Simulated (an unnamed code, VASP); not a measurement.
# PtSe2 in two plane-wave programs, part 2 of 3

Aim: how closely do two programs agree when they are given the same cell, functional and k mesh? The cell is taken from a series of runs on this material, whose earlier steps may have relaxed, scaled, displaced or heated it; both programs get it as it stands.

VASP 6.6.1 and the unnamed code.

So far: The starting structure; the unnamed code: zone-centre phonons, PBE, pair 1.

## Step 3: VASP: zone-centre phonons, PBE, pair 1

Level of this step: PBE; plane waves and PAW (Pt, Se) (VASP).

The same cell, functional and mesh now go to VASP, with its own data sets.

Lines of VASP's logs that name or quote its potential files are left out.

The input, INCAR:

```
SYSTEM = PtSe2
PREC = Accurate
ENCUT = 500
EDIFF = 1E-08
NELM = 120
ISMEAR = 0
SIGMA = 0.01
LREAL = .FALSE.
ALGO = Normal
GGA = PE
NBANDS = 17
LASPH = .TRUE.
LORBIT = 11
LWAVE = .FALSE.
LCHARG = .FALSE.
ISIF = 2
IBRION = 8
GGA_COMPAT = .FALSE.
EFERMI = MIDGAP
NELMDL = -8
KPAR = 2
```

The input, POSCAR:

```
PtSe2
1.0
    3.6357108129      0.0000000000      0.0000000000
   -1.8178554064      3.1486179248      0.0000000000
    0.0000000000      0.0000000000     29.9272000000
Pt Se
1 2
Direct
    0.0000000000      0.0000000000      0.3341441899
    0.3333333333      0.6666666667      0.3799938873
    0.6666666667      0.3333333333      0.2882944925
```

The input, KPOINTS:

```
Automatic mesh
0
Gamma
9 9 1
0 0 0
```

The projector-augmented-wave data sets are Pt and Se (PBE family, release 64).

On the command line:

```sh
$ mpirun -np 2 vasp_std
```

Numbers of over 12 decimals in the logs are rounded to 6 here.

Log:

```text
[banner, memory and clock lines left out]
running    2 mpi-ranks, on    1 nodes
 distrk:  each k-point on    1 cores,    2 groups
 distr:  one band on    1 cores,    1 groups

 POSCAR found type information on POSCAR PtSe
 POSCAR found :  2 types and       3 ions
 LDA part: xc-table for (Slater+PW92), standard interpolation
 POSCAR, INCAR and KPOINTS ok, starting setup
 FFT: planning ... GRIDC
 FFT: planning ... GRID_SOFT
 FFT: planning ... GRID
 WAVECAR not read
 entering main loop
       N       E                     dE             d eps       ncg     rms          rms(c)
DAV:   1     0.175166690787E+03    0.17517E+03   -0.68220E+03   408   0.885E+02
DAV:   2     0.413242020593E+01   -0.17103E+03   -0.16139E+03   692   0.162E+02
DAV:   3    -0.147866125486E+02   -0.18919E+02   -0.18779E+02   511   0.684E+01
DAV:   4    -0.150719491991E+02   -0.28534E+00   -0.28499E+00   564   0.100E+01
DAV:   5    -0.150771024733E+02   -0.51533E-02   -0.51519E-02   589   0.122E+00
DAV:   6    -0.150772601509E+02   -0.15768E-03   -0.15768E-03   572   0.198E-01
DAV:   7    -0.150772661902E+02   -0.60393E-05   -0.60393E-05   596   0.341E-02
DAV:   8    -0.150772663720E+02   -0.18182E-06   -0.18174E-06   589   0.483E-03    0.128E+01
DAV:   9    -0.144266870768E+02    0.65058E+00   -0.45534E+00   465   0.196E+01    0.700E+00
DAV:  10    -0.142965692480E+02    0.13012E+00   -0.13937E+00   456   0.116E+01    0.319E+00
DAV:  11    -0.142341952502E+02    0.62374E-01   -0.12204E-01   492   0.369E+00    0.690E-01
DAV:  12    -0.142317844627E+02    0.24108E-02   -0.30083E-02   571   0.137E+00    0.222E-01
DAV:  13    -0.142318883554E+02   -0.10389E-03   -0.12451E-03   514   0.243E-01    0.229E-01
DAV:  14    -0.142318645282E+02    0.23827E-04   -0.15441E-05   613   0.303E-02    0.228E-01
[...]
DAV:  28    -0.142320547860E+02   -0.11815E-05   -0.22586E-08   446   0.584E-04    0.121E-03
DAV:  29    -0.142320553385E+02   -0.55250E-06   -0.40066E-08   494   0.861E-04    0.134E-04
DAV:  30    -0.142320556695E+02   -0.33100E-06   -0.25211E-09   404   0.220E-04    0.136E-04
DAV:  31    -0.142320558235E+02   -0.15398E-06   -0.28393E-10   405   0.955E-05    0.107E-04
DAV:  32    -0.142320559629E+02   -0.13948E-06   -0.22501E-09   376   0.202E-04    0.215E-04
DAV:  33    -0.142320559816E+02   -0.18685E-07    0.52859E-10   425   0.814E-05    0.105E-04
DAV:  34    -0.142320559917E+02   -0.10071E-07    0.40976E-10   386   0.936E-05    0.420E-05
DAV:  35    -0.142320559965E+02   -0.47637E-08    0.71462E-10   387   0.308E-05
   1 F= -.14232056E+02 E0= -.14232056E+02  d E =0.000000E+00
 Linear response reoptimize wavefunctions to high precision
DAV:   1    -0.142320560003E+02   -0.38822E-08    0.71652E-10   377   0.145E-05
DAV:   2    -0.142320560003E+02    0.72760E-11    0.74466E-10   419   0.321E-06
 Linear response DOF=           4
 Linear response progress:
  Degree of freedom:   1/  4
       N       E                     dE             d eps       ncg     rms          rms(c)
RMM:   1    -0.252413763067E+00   -0.25241E+00   -0.24725E-01  1545   0.333E+00
RMM:   2    -0.245864047753E+00    0.65497E-02   -0.76073E-03  1325   0.516E-01    0.217E-01
RMM:   3    -0.245720188684E+00    0.14386E-03   -0.51132E-04  1301   0.135E-01    0.130E-01
RMM:   4    -0.246384030904E+00   -0.66384E-03   -0.82861E-04  1345   0.160E-01    0.244E-02
RMM:   5    -0.246359308684E+00    0.24722E-04   -0.55652E-05  1356   0.458E-02    0.979E-03
RMM:   6    -0.246375988757E+00   -0.16680E-04   -0.65498E-06  1412   0.147E-02    0.182E-03
RMM:   7    -0.246360687394E+00    0.15301E-04   -0.11487E-06  1459   0.613E-03    0.124E-03
RMM:   8    -0.246350252939E+00    0.10434E-04   -0.18667E-07  1420   0.243E-03    0.168E-04
RMM:   9    -0.246348925928E+00    0.13270E-05    0.18364E-07  1541   0.600E-04    0.186E-04
RMM:  10    -0.246349871070E+00   -0.94514E-06   -0.95992E-08  1495   0.319E-04    0.345E-05
RMM:  11    -0.246350246617E+00   -0.37555E-06    0.14496E-08  1561   0.815E-05    0.116E-05
RMM:  12    -0.246350376357E+00   -0.12974E-06    0.95038E-09  1498   0.341E-05    0.526E-06
RMM:  13    -0.246350398555E+00   -0.22198E-07    0.67420E-09  1578   0.128E-05    0.354E-06
RMM:  14    -0.246350368209E+00    0.30347E-07   -0.40268E-09  1496   0.865E-06    0.584E-07
RMM:  15    -0.246350362350E+00    0.58584E-08   -0.63578E-09  1449   0.637E-06    0.355E-07
 first order change of Fermi-energy   0.28371E-03
 force on displaced ion       1 direction 1 : -16.639   0.000   0.000
 Linear response progress:
  Degree of freedom:   2/  4
       N       E                     dE             d eps       ncg     rms          rms(c)
RMM:   1    -0.294678987121E+00   -0.29468E+00   -0.25453E-01   772   0.334E+00
RMM:   2    -0.286532405130E+00    0.81466E-02   -0.80963E-03   654   0.560E-01    0.228E-01
RMM:   3    -0.286361158217E+00    0.17125E-03   -0.11908E-03   719   0.174E-01    0.136E-01
RMM:   4    -0.286613549436E+00   -0.25239E-03   -0.47249E-04   723   0.107E-01    0.737E-02
RMM:   5    -0.286889359717E+00   -0.27581E-03   -0.26843E-04   721   0.792E-02    0.170E-02
RMM:   6    -0.286893452914E+00   -0.40932E-05   -0.56648E-05   708   0.401E-02    0.422E-03
RMM:   7    -0.286882866647E+00    0.10586E-04   -0.33614E-06   690   0.109E-02    0.198E-03
RMM:   8    -0.286860519773E+00    0.22347E-04   -0.99752E-08   725   0.224E-03    0.488E-04
RMM:   9    -0.286861024286E+00   -0.50451E-06   -0.23323E-08   727   0.889E-04    0.187E-04
RMM:  10    -0.286863507211E+00   -0.24829E-05   -0.23747E-08   737   0.523E-04    0.107E-04
RMM:  11    -0.286862978787E+00    0.52842E-06   -0.27963E-08   754   0.268E-04    0.656E-05
RMM:  12    -0.286862477330E+00    0.50146E-06   -0.67570E-08   740   0.226E-04    0.528E-05
RMM:  13    -0.286862900446E+00   -0.42312E-06   -0.26767E-07   778   0.231E-04    0.209E-05
RMM:  14    -0.286862961542E+00   -0.61096E-07   -0.17438E-07   765   0.765E-05    0.107E-05
RMM:  15    -0.286862806483E+00    0.15506E-06    0.20610E-07   767   0.582E-05    0.607E-06
RMM:  16    -0.286862864779E+00   -0.58296E-07    0.47407E-08   779   0.431E-05    0.386E-06
RMM:  17    -0.286862863580E+00    0.11989E-08    0.76134E-08   765   0.267E-05    0.279E-06
 first order change of Fermi-energy   0.49840E-03
 force on displaced ion       1 direction 3 :  -0.000   0.000 -16.308
 Linear response progress:
  Degree of freedom:   3/  4
       N       E                     dE             d eps       ncg     rms          rms(c)
RMM:   1    -0.749166173197E-01   -0.74917E-01    0.59361E-02  3349   0.150E+00
RMM:   2    -0.743759746247E-01    0.54064E-03   -0.23907E-03  2197   0.240E-01    0.106E-01
RMM:   3    -0.744087177297E-01   -0.32743E-04   -0.88728E-05  2251   0.508E-02    0.610E-02
RMM:   4    -0.744808929109E-01   -0.72175E-04   -0.21502E-05  2396   0.360E-02    0.559E-03
RMM:   5    -0.744711614730E-01    0.97314E-05    0.57986E-07  2498   0.575E-03    0.208E-03
RMM:   6    -0.744644745376E-01    0.66869E-05   -0.19213E-07  2488   0.234E-03    0.417E-04
RMM:   7    -0.744657356778E-01   -0.12611E-05   -0.69216E-08  2527   0.716E-04    0.137E-04
RMM:   8    -0.744659427862E-01   -0.20711E-06   -0.27970E-08  2559   0.221E-04    0.674E-05
RMM:   9    -0.744658890916E-01    0.53695E-07   -0.19155E-08  2540   0.740E-05    0.383E-05
RMM:  10    -0.744658406582E-01    0.48433E-07   -0.85354E-09  2486   0.767E-05    0.771E-06
RMM:  11    -0.744658530084E-01   -0.12350E-07   -0.33701E-08  2629   0.178E-05    0.449E-06
RMM:  12    -0.744658668041E-01   -0.13796E-07    0.87503E-09  2495   0.965E-06    0.235E-06
RMM:  13    -0.744658781555E-01   -0.11351E-07    0.76367E-09  2469   0.912E-06    0.504E-07
RMM:  14    -0.744658776461E-01    0.50943E-09    0.11506E-08  2155   0.647E-06    0.295E-07
 first order change of Fermi-energy   0.28481E-03
 force on displaced ion       2 direction 1 :  -8.494  -0.000  -0.000
 Linear response progress:
  Degree of freedom:   4/  4
       N       E                     dE             d eps       ncg     rms          rms(c)
RMM:   1    -0.117656443763E+00   -0.11766E+00    0.57618E-02   923   0.147E+00
RMM:   2    -0.116682919348E+00    0.97352E-03   -0.21956E-03   666   0.248E-01    0.173E-01
RMM:   3    -0.116494361223E+00    0.18856E-03   -0.21127E-04   735   0.675E-02    0.106E-01
RMM:   4    -0.116466089930E+00    0.28271E-04   -0.25468E-04   738   0.690E-02    0.476E-02
RMM:   5    -0.116413256514E+00    0.52833E-04   -0.57676E-05   734   0.346E-02    0.857E-03
RMM:   6    -0.116434565409E+00   -0.21309E-04   -0.27762E-06   717   0.106E-02    0.426E-03
RMM:   7    -0.116439724322E+00   -0.51589E-05    0.35977E-08   737   0.400E-03    0.130E-03
RMM:   8    -0.116442893683E+00   -0.31694E-05   -0.11872E-07   735   0.120E-03    0.557E-04
RMM:   9    -0.116444809237E+00   -0.19156E-05   -0.94549E-08   737   0.981E-04    0.262E-04
RMM:  10    -0.116448338223E+00   -0.35290E-05   -0.61508E-08   726   0.519E-04    0.176E-04
RMM:  11    -0.116452045069E+00   -0.37068E-05   -0.12292E-07   748   0.574E-04    0.867E-05
RMM:  12    -0.116453077546E+00   -0.10325E-05   -0.34104E-07   778   0.345E-04    0.514E-05
RMM:  13    -0.116453393829E+00   -0.31628E-06   -0.39982E-07   769   0.155E-04    0.292E-05
RMM:  14    -0.116453480736E+00   -0.86907E-07   -0.32555E-07   799   0.158E-04    0.139E-05
RMM:  15    -0.116453520733E+00   -0.39997E-07   -0.93726E-08   780   0.612E-05    0.877E-06
RMM:  16    -0.116453543533E+00   -0.22800E-07   -0.21253E-07   790   0.557E-05    0.375E-06
RMM:  17    -0.116453558514E+00   -0.14980E-07   -0.82968E-08   751   0.267E-05    0.296E-06
RMM:  18    -0.116453567387E+00   -0.88733E-08   -0.41998E-09   737   0.189E-05    0.133E-06
 first order change of Fermi-energy   0.17843E+00
 force on displaced ion       2 direction 3 :   0.000  -0.000 -10.057
 Linear response finished
```

From OUTCAR (step 3):

```text
ion  position               nearest neighbor table
   1  0.000  0.000  0.334-   2 2.51   3 2.51   2 2.51   3 2.51   3 2.51   2 2.51
   2  0.333  0.667  0.380-   1 2.51   1 2.51   1 2.51
   3  0.667  0.333  0.288-   1 2.51   1 2.51   1 2.51

  LATTYP: Found a hexagonal cell.
 ALAT       =     3.6357108129
 C/A-ratio  =     8.2314577644

 Subroutine GETGRP returns: Found 12 space group operations
 (whereof  6 operations were pure point group operations)

The static configuration has the point symmetry C_3v.
 The point group associated with its full space group is D_3d.

 Found     12 irreducible k-points:

   k-points           NKPTS =     12   k-points in BZ     NKDIM =     12   number of bands    NBANDS=     17

   dimension x,y,z NGX =    28 NGY =   28 NGZ =  224
   dimension x,y,z NGXF=    56 NGYF=   56 NGZF=  448

   ENCUT  =  500.0 eV  36.75 Ry    6.06 a.u.   6.63  6.63 54.56*2*pi/ulx,y,z

   NELECT =      22.0000    total number of electrons

 k-points in reciprocal lattice and weights: Automatic mesh
   0.00000000  0.00000000  0.00000000       0.012
   0.11111111 -0.00000000  0.00000000       0.074
   0.22222222  0.00000000  0.00000000       0.074
   0.33333333  0.00000000  0.00000000       0.074
   0.44444444  0.00000000  0.00000000       0.074
   0.11111111  0.11111111  0.00000000       0.074
   0.22222222  0.11111111  0.00000000       0.148
   0.33333333  0.11111111  0.00000000       0.148
   0.44444444  0.11111111  0.00000000       0.074
   0.22222222  0.22222222  0.00000000       0.074
   0.33333333  0.22222222  0.00000000       0.148
   0.33333333  0.33333333  0.00000000       0.025

 average (electrostatic) potential at core
       1 -77.8130       2 -61.7375       3 -61.7375

  Total        2.0943352      2.0943352     -0.0123234      0.0000000     -0.0000000      0.0000000
  in kB        9.7944803      9.7944803     -0.0576324      0.0000000     -0.0000000      0.0000000
  external PRESSURE =       6.5104427 kB  Pullay stress =       0.0000000 kB

  energy-cutoff  :      500.00
  volume of cell :      342.59
      direct lattice vectors                 reciprocal lattice vectors
     3.635710813  0.000000000  0.000000000     0.275049379  0.158799833  0.000000000
    -1.817855406  3.148617925  0.000000000     0.000000000  0.317599666  0.000000000
     0.000000000  0.000000000 29.927200000     0.000000000  0.000000000  0.033414419

 POSITION                                       TOTAL-FORCE (eV/Angst)
 -----------------------------------------------------------------------------------
      0.00000      0.00000     10.00000         0.000000      0.000000     -0.000000
     -0.00000      2.09908     11.37215         0.000000     -0.000000      0.000494
      1.81786      1.04954      8.62785        -0.000000     -0.000000     -0.000494
 -----------------------------------------------------------------------------------
    total drift:                               -0.000000     -0.000000     -0.000033

 Eigenvectors and eigenvalues of the dynamical matrix
 ----------------------------------------------------

   1 f  =    6.825761 THz    42.887521 2PiTHz  227.682880 cm-1    28.229067 meV
             X         Y         Z           dx          dy          dz
      0.000000  0.000000 10.000000     0.400132    0.536009   -0.000000
     -0.000000  2.099079 11.372153    -0.314438   -0.421216   -0.000000
      1.817855  1.049539  8.627847    -0.314438   -0.421216   -0.000000

   2 f  =    6.825761 THz    42.887521 2PiTHz  227.682880 cm-1    28.229067 meV
             X         Y         Z           dx          dy          dz
      0.000000  0.000000 10.000000     0.536009   -0.400132   -0.000000
     -0.000000  2.099079 11.372153    -0.421216    0.314438    0.000000
      1.817855  1.049539  8.627847    -0.421216    0.314438   -0.000000

   3 f  =    6.758484 THz    42.464807 2PiTHz  225.438760 cm-1    27.950831 meV
             X         Y         Z           dx          dy          dz
      0.000000  0.000000 10.000000    -0.000000    0.000000   -0.668796
     -0.000000  2.099079 11.372153    -0.000000   -0.000000    0.525696
      1.817855  1.049539  8.627847     0.000000   -0.000000    0.525696

   4 f  =    6.083878 THz    38.226131 2PiTHz  202.936315 cm-1    25.160885 meV
             X         Y         Z           dx          dy          dz
      0.000000  0.000000 10.000000    -0.000000    0.000000    0.000000
     -0.000000  2.099079 11.372153    -0.000000   -0.000000    0.707107
      1.817855  1.049539  8.627847     0.000000   -0.000000   -0.707107

   5 f  =    5.180249 THz    32.548464 2PiTHz  172.794505 cm-1    21.423779 meV
             X         Y         Z           dx          dy          dz
      0.000000  0.000000 10.000000     0.000000   -0.000000    0.000000
     -0.000000  2.099079 11.372153     0.422992    0.566638    0.000000
      1.817855  1.049539  8.627847    -0.422992   -0.566638   -0.000000

   6 f  =    5.180249 THz    32.548464 2PiTHz  172.794505 cm-1    21.423779 meV
             X         Y         Z           dx          dy          dz
      0.000000  0.000000 10.000000    -0.000000   -0.000000    0.000000
     -0.000000  2.099079 11.372153     0.566638   -0.422992    0.000000
      1.817855  1.049539  8.627847    -0.566638    0.422992    0.000000

   7 f/i=    0.000319 THz     0.002006 2PiTHz    0.010648 cm-1     0.001320 meV
             X         Y         Z           dx          dy          dz
      0.000000  0.000000 10.000000    -0.508522    0.542211    0.000000
     -0.000000  2.099079 11.372153    -0.323555    0.344990    0.000000
      1.817855  1.049539  8.627847    -0.323555    0.344990    0.000000

   8 f/i=    0.000319 THz     0.002006 2PiTHz    0.010648 cm-1     0.001320 meV
             X         Y         Z           dx          dy          dz
      0.000000  0.000000 10.000000    -0.542211   -0.508522   -0.000000
     -0.000000  2.099079 11.372153    -0.344990   -0.323555   -0.000000
      1.817855  1.049539  8.627847    -0.344990   -0.323555   -0.000000

   9 f/i=    0.000523 THz     0.003287 2PiTHz    0.017448 cm-1     0.002163 meV
             X         Y         Z           dx          dy          dz
      0.000000  0.000000 10.000000    -0.000000   -0.000000    0.743446
     -0.000000  2.099079 11.372153    -0.000000   -0.000000    0.472910
      1.817855  1.049539  8.627847    -0.000000   -0.000000    0.472910

 ELASTIC MODULI CONTR FROM IONIC RELAXATION (kBar)
 Direction    XX          YY          ZZ          XY          YZ          ZX
 --------------------------------------------------------------------------------
 XX        -175.9652    -82.4190   -164.4545     -0.0000     84.9873      0.0000
 YY         -82.4190   -175.9652   -164.4545     -0.0000    -84.9873     -0.0000
 ZZ        -164.4545   -164.4545   -209.3416     -0.0000      0.0000     -0.0000
 XY          -0.0000     -0.0000     -0.0000    -46.7731     -0.0000     81.6457
 YZ          84.9873    -84.9873      0.0000     -0.0000   -154.4231     -0.0000
 ZX           0.0000     -0.0000     -0.0000     81.6457     -0.0000   -142.5183
 --------------------------------------------------------------------------------
```

## Step 4: Side by side

Known differences besides the potentials themselves: fixed occupations in the unnamed code, narrow Gaussian smearing in VASP; the unnamed code cuts the interaction across the vacuum, VASP repeats the sheet without a dipole correction; the data sets hold 50 valence electrons in the unnamed code (on its PAW soft_1 files) and 22 in VASP; the cutoff is 420 eV in the unnamed code and 500 eV in VASP. Total energies have different zeros and are not compared.

Compared:

| quantity | unnamed code | VASP | difference |
| --- | --- | --- | --- |
| optical mode 1 to 2 (cm⁻¹) | 172.7 | 172.8 | -0.08 % |
| optical mode 3 (cm⁻¹) | 202.6 | 202.9 | -0.19 % |
| optical mode 4 (cm⁻¹) | 224.9 | 225.4 | -0.25 % |
| optical mode 5 to 6 (cm⁻¹) | 227.2 | 227.7 | -0.23 % |

Modes are paired by rising frequency, not by their patterns, so a pair may set unlike modes beside each other; they are those without the splitting of longitudinal modes. Where the cell holds vacuum, a pressure given here is an average over it and none of the material.

(Part 2 of 3 ends here.)

[Lines on the potential files, build, host, timing and source positions are cut from VASP's logs without a mark.]

[Logs are printed without paths, hosts, clocks, repeated set-up lines and the standing remarks that a program may print on its own settings, such as how far it seeks lower states.]

[Hosts, paths, dates, database ids (printed as entryN), source tags and the programs' standing remarks are cut or masked in the printed files.]

[VASP runs that did not converge can be left out without a line of their own.]
